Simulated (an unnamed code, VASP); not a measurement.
## Cross-check of SrO between VASP and the unnamed code

One calculation is typed for both programs; each brings its own data sets. How far apart do they land? The cell is generated by rule, not measured, and may not be a known phase. The structure shown is the end of the unnamed-code relaxation below.

Method: plane waves, with VASP 6.6.1 beside it; LDA, in the unnamed code.

## (1) The structure

Symmetry: I4/mmm, No. 139, tetragonal system. The conventional cell has a = 3.642 Å, b = 3.642 Å, c = 5.023 Å, α = 90.00°, β = 90.00°, γ = 90.00°. Nearest to O lie 6 Sr at 2.51 to 2.58 Å. Sr has 6 O at 2.51 to 2.58 Å nearest. Farther neighbours and most contacts between anions are not listed.

As a file:

```cif
data_structure
_symmetry_space_group_name_H-M 'P 1'
_symmetry_Int_Tables_number 1
_cell_length_a 3.6420
_cell_length_b 3.6420
_cell_length_c 5.0230
_cell_angle_alpha 90.000
_cell_angle_beta 90.000
_cell_angle_gamma 90.000
_cell_volume 66.63
loop_
_atom_site_label
_atom_site_type_symbol
_atom_site_fract_x
_atom_site_fract_y
_atom_site_fract_z
_atom_site_occupancy
O1 O 0.00000 0.00000 0.00000 1
O2 O 0.50000 0.50000 0.50000 1
Sr3 Sr 0.50000 0.50000 0.00000 1
Sr4 Sr 0.00000 0.00000 0.50000 1
```

## (2) the unnamed code: relaxation, LDA

The unnamed code runs on its default PAW (the set named soft_2) files.

This run makes the geometry at which the two programs are then compared.

Input file input.yaml:

```yaml
crystal:
  lattice:
    - [3.642, 0.0, 0.0]
    - [0.0, 3.642, 0.0]
    - [0.0, 0.0, 5.2346039441]
  atoms:
    - { symbol: O, position: [0.0, 0.0, 0.0] }
    - { symbol: Sr, position: [0.5, 0.5, 0.0] }
    - { symbol: O, position: [0.5, 0.5, 0.5] }
    - { symbol: Sr, position: [0.0, 0.0, 0.5] }
kpoints:
  mp_grid: { grid: [6, 6, 6] }
scf:
  occupations: { method: fixed }
  max_iter: 120
hamiltonian:
  xc: lda
output: {}
relax:
  f_tol: 0.01
  max_steps: 40
  cell: { fix: [a, b, angles] }
```

Launch:

```bash
$ dft run input.yaml --threads 4 --pin off --max-ram 10240MiB --backend cpu --events-out ev --progress --plain --runs-dir out
```

Numbers of over 12 decimals in the logs are rounded to 6 here.

The log of the run:

```text
Engine: dft, aarch64-unknown-linux-gnu
Pseudopotentials: kind: paw
Pseudopotential: O, paw, valence charge 6, recommended cutoff 420 eV (normal), O.paw
Pseudopotential: Sr, paw, valence charge 10, recommended cutoff 420 eV (normal), Sr.paw
Functional definition: SPW92
  exchange = slater_x
  correlation = pw_c
Crystal: 4 atoms, lattice volume = 69.433 Å³
Basis set: ecut = 420 eV, 1353 PW (Γ)
Bands: 20, of which v1, the nominal top of the filled ones, is band 16 counted from 1 (15 counted from 0)
Symmetry: 32 space group operations
Space group: I4/mmm (ITA 139), of the structure as read, at distance tolerance 4.1e-5 Å
k-points: 40 of 216
Non-local potential: O, projectors of the file, l = 0: 2, l = 1: 2, l = 2: 1
Non-local potential: Sr, projectors of the file, l = 0: 3, l = 1: 2, l = 2: 2
PAW form: soft (Blöchl's): semilocal exchange-correlation on the pseudo side does not see the compensation charge
PAW frozen core: O, regenerated for the run's functional, and the local potential with it (the file was generated under x = pbe(κ = 0.804, μ = 0.219515), c = pbe(β = 0.066725))
PAW frozen core: Sr, regenerated for the run's functional, and the local potential with it (the file was generated under x = pbe(κ = 0.804, μ = 0.219515), c = pbe(β = 0.066725))
PAW one-centre angular grid: O, 110 points (default); XC on 64 Gauss nodes
PAW one-centre angular grid: Sr, 110 points (default); XC on 64 Gauss nodes
Initial density: superposition of atomic densities (neutral atoms: chi_scale 0, normalization atom), corrected by the library's trained network
Initial wavefunctions: pseudopotential atomic-orbital guess
Functional: x = slater, c = lda
SCF iter   1: F=—  HF=-8005.607378 eV  |F-HF|=—  |Δ(HF+E_count)|=         —  Δρ=1.62e-2  dr2=1.86e-1  ethr=1.77e-3  ⟨swp⟩=5.3  Hψ=3946  notcnv=0  defer=49
preconditioner: auto → none  [insulator: Δε(μ)=2.849 eV  Ē_g=14.399 eV  n_scr=14 (ndim 8)  ℏωp=23.6 eV  f_vac=0.000  ε∞_Penn≈3.7]
SCF iter   2: F=—  HF=-8005.606461 eV  |F-HF|=—  |Δ(HF+E_count)|=   9.17e-4  Δρ=1.76e-2  dr2=1.82e-1  ethr=5.82e-4  ⟨swp⟩=2.6  Hψ=1819  notcnv=0  defer=71
SCF iter   3: F=—  HF=-8005.565087 eV  |F-HF|=—  |Δ(HF+E_count)|=   4.14e-2  Δρ=2.10e-3  dr2=1.39e-3  ethr=5.68e-4  ⟨swp⟩=2.1  Hψ=1132  notcnv=0  defer=70
SCF iter   4: F=—  HF=-8005.564696 eV  |F-HF|=—  |Δ(HF+E_count)|=   3.91e-4  Δρ=3.30e-4  dr2=2.68e-5  ethr=4.33e-6  ⟨swp⟩=2.4  Hψ=1262  notcnv=0  defer=78
SCF iter   5: F=—  HF=-8005.564687 eV  |F-HF|=—  |Δ(HF+E_count)|=   8.29e-6  Δρ=6.88e-5  dr2=1.48e-6  ethr=8.38e-8  ⟨swp⟩=2.2  Hψ=1396  notcnv=0  defer=57
SCF iter   6: F=—  HF=-8005.564687 eV  |F-HF|=—  |Δ(HF+E_count)|=   1.81e-7  Δρ=2.90e-5  dr2=2.83e-7  ethr=3.13e-10  ⟨swp⟩=5.0  Hψ=3247  notcnv=0
SCF iter   7: F=-8005.564687 eV  HF=-8005.564687 eV  |F-HF|=2.00e-10  |Δ(HF+E_count)|=   4.70e-8  Δρ=9.80e-7  dr2=2.62e-10  ethr=3.13e-10  ⟨swp⟩=5.0  Hψ=3084  notcnv=0
SCF 1 converged in 7 iterations: F = -8005.564687 eV  dr2 = 2.62e-10
  greatest PAW one-centre occupation: 0.987 electrons in one spin orbital (limit 2), on the Sr atom at site 3 (counted from 0), in its partial waves of l = 0
relax step   1: F+E_penalty+E_count = -8005.56468715 eV  Δ(F+E_penalty+E_count) = +0.000e0 eV  max|allowed force component| = 1.922e-30 eV/Å  Δτ_max = 0.0000 Å  P = -5.946 GPa  Ω = 69.433 Å³  fix = [a, b, alpha, beta, gamma]  reactions: a -5.400, b -5.400 GPa  (7 SCF iters, dr2 threshold 1.00e-7 eV, accepted)
[...]
relax step   4: F+E_penalty+E_count = -8005.63838364 eV  Δ(F+E_penalty+E_count) = -8.455e-4 eV  max|allowed force component| = 4.259e-30 eV/Å  Δτ_max = 0.0000 Å  P = -2.358 GPa  Ω = 66.711 Å³  energy of the carried Pulay correction = +8.530e-3 eV  fix = [a, b, alpha, beta, gamma]  reactions: a -3.520, b -3.520 GPa  (4 SCF iters, dr2 threshold 4.00e-7 eV, accepted)
[...]
relax step   5: F+E_penalty+E_count = -8005.63206857 eV  Δ(F+E_penalty+E_count) = +6.315e-3 eV  max|allowed force component| = 3.069e-30 eV/Å  Δτ_max = 0.0000 Å  P = -2.513 GPa  Ω = 66.711 Å³  fix = [a, b, alpha, beta, gamma]  reactions: a -3.626, b -3.626 GPa  stress off target by 2.86e-1 GPa on what of the cell is left free  SCF on the basis re-selected at this cell (its energy is not comparable with the rows above)  (6 SCF iters)
[...]
relax step   6: F+E_penalty+E_count = -8005.63242256 eV  Δ(F+E_penalty+E_count) = -3.540e-4 eV  max|allowed force component| = 4.164e-29 eV/Å  Δτ_max = 0.0000 Å  P = -2.376 GPa  Ω = 66.626 Å³  energy of the carried Pulay correction = +2.775e-4 eV  fix = [a, b, alpha, beta, gamma]  reactions: a -3.564, b -3.564 GPa  (4 SCF iters, dr2 threshold 2.04e-7 eV, accepted)
[...]
relax step   7: F+E_penalty+E_count = -8005.63216938 eV  Δ(F+E_penalty+E_count) = +2.532e-4 eV  max|allowed force component| = 4.626e-29 eV/Å  Δτ_max = 0.0000 Å  P = -2.380 GPa  Ω = 66.626 Å³  fix = [a, b, alpha, beta, gamma]  reactions: a -3.565, b -3.565 GPa  stress off target by 1.13e-2 GPa on what of the cell is left free  SCF on the basis re-selected at this cell (its energy is not comparable with the rows above)  (5 SCF iters)
basis re-selected at this cell: Δ(F+E_penalty+E_count) = +2.532e-4 eV, ΔP = -0.004 GPa vs the last step (what re-selecting the basis moved, of the pressure what is left beyond the Pulay correction that the steps carried, after the strain that the cell walked since its last selection, with what the two solves' SCF thresholds leave and, on support functions, any second-order correction that the steps lacked; it is no m [...]
SCF converged after 5 iterations
Free energy (F): -8005.632169 eV
Harris-Foulkes:  -8005.632169 eV  (|F-HF|=1.82e-12)
Internal energy: -8005.632169 eV  (E = F + TS)
E sigma→0 (E₀):  -8005.632169 eV
Fermi energy:    7.811048 eV
--- Per-component energies (eV) ---
  E_band       = -116.968092
  E_kinetic    = 844.316435
  E_local      = -1715.323085  (includes V_loc(G=0)·N_el)
  E_nonlocal   = 512.446821
  E_hartree    = 458.223370
  E_xc         = -492.202530
  E_vxc        = -515.337380  (∫ρ·V_xc dr)
  E_paw        = -5487.734077  (= ΣΔE_a)
  E_vpaw       = -159.522546  (= ΣTr[D̂ρ^β])
  E_aug_tail   = 0.004953  (compensation charges beyond the density's cutoff)
  E_ewald      = -2126.146171
  E_core_change = 0.782114  (= ΣΔE_core)
  E_smearing   = -0.000000  (= −TS)
  E_closure    = -0.000000  (closes the sum)
  Σ components = -8005.632169   (vs F -8005.632169, Δ=0.00e0)
--- Forces (eV/Å), atoms counted from 1 ---
  atom   1  O     -0.00000000    -0.00000000     0.00000000
  atom   2  Sr    -0.00000000     0.00000000     0.00000000
  atom   3  O     -0.00000000    -0.00000000    -0.00000000
  atom   4  Sr    -0.00000000     0.00000000     0.00000000
  max |Σ_I F_I| component: 1.97e-28 eV/Å
--- Stress (GPa, compression-positive) ---
       -3.564827      -0.000000      -0.000000
       -0.000000      -3.564827       0.000000
       -0.000000       0.000000      -0.011337
  P = ⅓ Tr σ = -2.3803 GPa (-23.803 kbar)
--- Relaxed structure (5 steps of the walk, 5 accepted, 2 SCFs on fresh bases) ---
  F+E_penalty+E_count = -8005.63216938 eV   max|allowed force component| = 4.626e-29 eV/Å   (the final SCF, on the basis selected at the relaxed cell)
  cell:  # Å, volume = 66.6259 Å³
    - [3.642, 0, 0.0]
    - [0, 3.642, 0.0]
    - [0.0, 0.0, 5.023001]
  atoms:
    - { symbol: O, position: [0, 0, 0.0] }
    - { symbol: Sr, position: [0.5, 0.5, 0.0] }
    - { symbol: O, position: [0.5, 0.5, 0.500000] }
    - { symbol: Sr, position: [0, 0, 0.500000] }
```

Elapsed: 4.8 s, on 4 threads of Arm Neoverse V1, shared host; peak memory 0.35 GiB.

## (3) VASP: single point, LDA

The same cell, functional (in two slightly different forms) and mesh now go to VASP, with its own data sets.

Lines of VASP's logs that name or quote its potential files are left out.

Input file INCAR:

```
SYSTEM = SrO
ALGO     = Normal         ! electronic algorithm
EDIFF    = 1E-7           ! SCF threshold, eV
ENCUT    = 520            ! plane-wave cutoff, eV
ISIF     = 2              ! what is computed and relaxed
ISMEAR   = 0              ! smearing method
LASPH    = .True.         ! aspherical terms in the spheres
LCHARG   = .False.        ! write CHGCAR
LREAL    = .False.        ! projectors in reciprocal space
LWAVE    = .False.        ! write WAVECAR
NBANDS   = 24             ! bands
NELM     = 80             ! most SCF steps
PREC     = Accurate       ! precision mode
SIGMA    = 0.01           ! smearing width, eV
```

Input file POSCAR:

```
SrO
1.0
    3.6420000000      0.0000000000      0.0000000000
    0.0000000000      3.6420000000      0.0000000000
    0.0000000000      0.0000000000      5.0230014214
O Sr
2 2
Direct
    0.0000000000      0.0000000000      0.0000000000
    0.5000000000      0.5000000000      0.5000000000
    0.5000000000      0.5000000000      0.0000000000
    0.0000000000      0.0000000000      0.5000000000
```

Input file KPOINTS:

```
k-points
0
Gamma
  6 6 6
  0 0 0
```

The projector-augmented-wave data sets are O and Sr_sv (LDA family, release 64).

Launch:

```bash
$ mpirun -np 1 vasp_std > vasp.out
```

The log of the run:

```text
[banner, memory and clock lines left out]
POSCAR found type information on POSCAR O Sr
 POSCAR found :  2 types and       4 ions
 LDA part: xc-table for (Slater(with rela. corr.)+CA(PZ))
 , standard interpolation
 POSCAR, INCAR and KPOINTS ok, starting setup
 FFT: planning ... GRIDC
 FFT: planning ... GRID_SOFT
 FFT: planning ... GRID
 WAVECAR not read
 entering main loop
N       E                     dE             d eps       ncg     rms          rms(c)
DAV:   1     0.170938520637E+03    0.17094E+03   -0.16166E+04  1920   0.128E+03
DAV:   2    -0.204336318526E+02   -0.19137E+03   -0.17960E+03  2576   0.288E+02
DAV:   3    -0.308034730083E+02   -0.10370E+02   -0.10292E+02  3000   0.587E+01
DAV:   4    -0.311412242316E+02   -0.33775E+00   -0.33766E+00  2568   0.766E+00
DAV:   5    -0.311431910461E+02   -0.19668E-02   -0.19668E-02  2664   0.720E-01    0.254E+01
DAV:   6    -0.270754707049E+02    0.40677E+01   -0.19976E+01  2264   0.244E+01    0.316E+01
DAV:   7    -0.268981739608E+02    0.17730E+00   -0.15788E+00  2464   0.692E+00    0.203E+01
DAV:   8    -0.267778754543E+02    0.12030E+00   -0.71715E-01  2000   0.531E+00    0.307E+00
DAV:   9    -0.267558849790E+02    0.21990E-01   -0.72607E-02  2672   0.177E+00    0.645E-01
DAV:  10    -0.267567108735E+02   -0.82589E-03   -0.70089E-03  2464   0.467E-01    0.241E-01
DAV:  11    -0.267565004119E+02    0.21046E-03   -0.14727E-03  2488   0.221E-01    0.947E-02
DAV:  12    -0.267565202848E+02   -0.19873E-04   -0.12548E-04  2528   0.613E-02    0.303E-02
DAV:  13    -0.267565177969E+02    0.24878E-05   -0.49057E-06  2376   0.150E-02    0.155E-02
DAV:  14    -0.267565174984E+02    0.29853E-06   -0.15536E-06  2696   0.768E-03    0.136E-03
DAV:  15    -0.267565174885E+02    0.99503E-08   -0.19558E-07  1856   0.262E-03
   1 F= -.26756517E+02 E0= -.26756517E+02  d E =-.399589E-79
```

From OUTCAR (step 3):

```text
 ion  position               nearest neighbor table
   1  0.000  0.000  0.000-   4 2.51   4 2.51   3 2.58   3 2.58   3 2.58   3 2.58
   2  0.500  0.500  0.500-   3 2.51   3 2.51   4 2.58   4 2.58   4 2.58   4 2.58
   3  0.500  0.500  0.000-   2 2.51   2 2.51   1 2.58   1 2.58   1 2.58   1 2.58   4 3.60   4 3.60
                             4 3.60   4 3.60   4 3.60   4 3.60   4 3.60   4 3.60
   4  0.000  0.000  0.500-   1 2.51   1 2.51   2 2.58   2 2.58   2 2.58   2 2.58   3 3.60   3 3.60
                             3 3.60   3 3.60   3 3.60   3 3.60   3 3.60   3 3.60

   2 primitive cells build up your supercell.

   2 primitive cells build up your supercell.

----------------------------------------------------------------------------------------

  volume of cell :      33.3130

  direct lattice vectors                    reciprocal lattice vectors
    -1.821000000 -1.821000000 -2.511500711    -0.000000000 -0.274574410 -0.199084156
     1.821000000  1.821000000 -2.511500711     0.274574410  0.000000000 -0.199084156
     1.821000000 -1.821000000  2.511500711     0.274574410 -0.274574410  0.000000000

 Following reciprocal coordinates:
            Coordinates               Weight
  0.000000  0.000000  0.000000      1.000000
  0.166667  0.000000  0.000000      4.000000
  0.333333  0.000000  0.000000      4.000000
  0.500000  0.000000  0.000000      2.000000
  0.166667  0.166667  0.000000      4.000000
  0.333333  0.166667  0.000000      8.000000
[...]
10     -11.5298      2.00000
     11      -0.0760      2.00000
     12       0.0645      2.00000
     13       0.7580      2.00000
     14       0.8533      2.00000
     15       0.8866      2.00000
     16       1.0375      2.00000
     17       6.3316      0.00000
     18       7.5279      0.00000
     19       7.6721      0.00000
     20       8.0537      0.00000
     21       9.8344      0.00000
     22      10.0374      0.00000
     23      10.6371      0.00000
     24      11.4254      0.00000

 k-point    17 :       0.5000    0.1667    0.1667
  band No.  band energies     occupation
      1     -30.4052      2.00000
      2     -30.4052      2.00000
      3     -14.5392      2.00000
      4     -14.5392      2.00000
      5     -12.6712      2.00000
      6     -12.6712      2.00000
      7     -12.5194      2.00000
      8     -12.5194      2.00000
      9     -11.5163      2.00000
     10     -11.5163      2.00000
     11      -0.0482      2.00000
     12      -0.0482      2.00000
     13       0.5331      2.00000
     14       0.5331      2.00000
     15       0.9292      2.00000
     16       0.9292      2.00000
     17       6.6671      0.00000
     18       6.6671      0.00000
     19       8.7635      0.00000
     20       8.7635      0.00000
     21      10.6526      0.00000
     22      10.6526      0.00000
     23      10.8982      0.00000
     24      10.8982      0.00000

 k-point    18 :       0.3333    0.3333    0.1667
  band No.  band energies     occupation
      1     -30.4184      2.00000
      2     -30.3710      2.00000
      3     -14.2394      2.00000
      4     -14.1580      2.00000
      5     -13.1621      2.00000
      6     -12.6549      2.00000
      7     -12.6102      2.00000
      8     -12.6034      2.00000
      9     -11.8851      2.00000
     10     -11.7830      2.00000
     11       0.2431      2.00000
     12       0.3909      2.00000
     13       0.9466      2.00000
     14       0.9764      2.00000
     15       1.0677      2.00000
     16       1.1862      2.00000
     17       5.4679      0.00000
     18       6.2778      0.00000
     19       8.5398      0.00000
     20       8.8661      0.00000
     21      10.3287      0.00000
     22      10.7422      0.00000
     23      11.1281      0.00000
     24      11.7216      0.00000

 k-point    19 :       0.5000    0.3333    0.1667
  band No.  band energies     occupation
      1     -30.3833      2.00000
      2     -30.3833      2.00000
      3     -14.1115      2.00000
      4     -14.1115      2.00000
      5     -12.9901      2.00000
      6     -12.9901      2.00000
      7     -12.5933      2.00000
      8     -12.5933      2.00000
      9     -12.0249      2.00000
     10     -12.0249      2.00000
     11       0.6563      2.00000
     12       0.6563      2.00000
     13       0.9196      2.00000
     14       0.9196      2.00000
     15       1.1058      2.00000
     16       1.1058      2.00000
     17       5.4534      0.00000
     18       5.4534      0.00000
     19       9.4297      0.00000
     20       9.4297      0.00000
     21      10.5377      0.00000
     22      10.5377      0.00000
     23      11.7746      0.00000
     24      11.7746      0.00000

 [... further k-points ...]

------------------------ aborting loop because EDIFF is reached ----------------------------------------

  FORCE on cell =-STRESS in cart. coord.  units (eV):
  Direction    XX          YY          ZZ          XY          YZ          ZX
  --------------------------------------------------------------------------------------
  augment    22.47080    22.47080    22.72450     0.00000    -0.00000    -0.00000
  -------------------------------------------------------------------------------------
  Total       -1.1993354     -1.1993354      0.3787435      0.0000000     -0.0000000     -0.0000000
  in kB      -28.8408498    -28.8408498      9.1077823      0.0000000     -0.0000000     -0.0000000
  external PRESSURE =     -16.1913058 kB  Pullay stress =       0.0000000 kB

 VOLUME and BASIS-vectors are now :
 -----------------------------------------------------------------------------
  energy-cutoff  :      520.00
  volume of cell :       66.63
      direct lattice vectors                 reciprocal lattice vectors
     3.642000000  0.000000000  0.000000000     0.274574410  0.000000000  0.000000000
     0.000000000  3.642000000  0.000000000     0.000000000  0.274574410  0.000000000
     0.000000000  0.000000000  5.023001421     0.000000000  0.000000000  0.199084156

 POSITION                                       TOTAL-FORCE (eV/Angst)
 -----------------------------------------------------------------------------------
      0.00000      0.00000      0.00000        -0.000000     -0.000000     -0.000000
      1.82100      1.82100      2.51150         0.000000      0.000000      0.000000
      1.82100      1.82100      0.00000         0.000000      0.000000     -0.000000
      0.00000      0.00000      2.51150        -0.000000     -0.000000     -0.000000
 -----------------------------------------------------------------------------------
    total drift:                                0.000000      0.000000      0.000000

  FREE ENERGIE OF THE ION-ELECTRON SYSTEM (eV)
  ---------------------------------------------------
  free  energy   TOTEN  =       -26.7565174885 eV

  energy  without entropy=      -26.7565174885  energy(sigma->0) =      -26.75651749

[... 5 further parts left out ...]
```

The run ends at a pressure of -1.62 GPa.

## (4) Differences

Known differences besides the potentials themselves: the two LDA forms differ slightly; fixed occupations in the unnamed code, narrow Gaussian smearing in VASP; the cutoff is 420 eV in the unnamed code and 520 eV in VASP; VASP's log shows a relativistic correction to its local exchange, the unnamed code's none; the unnamed code's pressure holds a Pulay correction, VASP's none. Total energies have different zeros and are not compared.

Both answers:

```
              quantity  unnamed  VASP  difference
        pressure (GPa)   -2.38  -1.62       -0.76
gap on the k mesh (eV)   3.013  2.951      +0.062
```

A gap on the mesh is an upper bound, since the band edges may lie between its points.

## (5) Summary of results

```yaml
difference_in_gap_on_the_k_mesh_single_point_lda: 0.062 eV
difference_in_pressure_single_point_lda: -0.76 GPa
```

What this shows: The difference in gap on the k mesh is 0.062 eV (single point, LDA), within the 0.08 eV picked in this series as the mark of a large difference. 1 further pair of this series is not shown here. Such differences can come from data sets, numerical settings and the points named under the comparisons, not from the functional's error against experiment.

[Lines on the potential files, build, host, timing and source positions are cut from VASP's logs without a mark.]

[Logs are printed without paths, hosts, clocks, repeated set-up lines and the standing remarks that a program may print on its own settings, such as how far it seeks lower states.]

[Hosts, paths, dates, database ids (printed as entryN), source tags and the programs' standing remarks are cut or masked in the printed files.]

[VASP runs that did not converge can be left out without a line of their own.]
